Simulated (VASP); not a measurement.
OSZICAR of a VASP run on Mg3Sb2 (a-la2o3):

**OSZICAR**
```
       N       E                     dE             d eps       ncg     rms          rms(c)
DAV:   1     0.631222486063E+02    0.63122E+02   -0.52593E+03   288   0.102E+03
DAV:   2    -0.216123454780E+01   -0.65283E+02   -0.60192E+02   360   0.140E+02
DAV:   3    -0.677245990192E+01   -0.46112E+01   -0.43291E+01   380   0.401E+01
DAV:   4    -0.687111686729E+01   -0.98657E-01   -0.98555E-01   344   0.622E+00
DAV:   5    -0.687258280501E+01   -0.14659E-02   -0.14656E-02   360   0.977E-01    0.424E+00
DAV:   6    -0.628189573123E+01    0.59069E+00   -0.95714E-01   308   0.464E+00    0.255E+00
DAV:   7    -0.619506188243E+01    0.86834E-01   -0.57006E-01   348   0.378E+00    0.111E+00
DAV:   8    -0.620161639604E+01   -0.65545E-02   -0.25250E-02   312   0.120E+00    0.619E-02
DAV:   9    -0.620159939597E+01    0.17000E-04   -0.67131E-04   356   0.190E-01    0.301E-02
DAV:  10    -0.620167567649E+01   -0.76281E-04   -0.11985E-04   336   0.875E-02    0.132E-02
DAV:  11    -0.620168621486E+01   -0.10538E-04   -0.17895E-05   336   0.321E-02    0.454E-03
DAV:  12    -0.620168679971E+01   -0.58486E-06   -0.31107E-06   328   0.107E-02
   1 F= -.62016868E+01 E0= -.62015978E+01  d E =-.620169E+01
```

Which electronic solver shows in the log?

It is blocked Davidson (ALGO = Normal, or the opening steps of other solvers). The INCAR had ALGO = Normal.

Can the final energy be trusted as converged?

The calculation finished and met its thresholds. It stopped with EDIFF = 1E-6, NELM = 100, NSW = 60 and EDIFFG = -0.02 after 1 ionic step (optB88-vdW, plane waves, VASP's PBE PAW potentials (set 64)).

The compound is Mg3Sb2 in the a-la2o3 structure. It was relaxed first. The start is the result of an earlier pass.
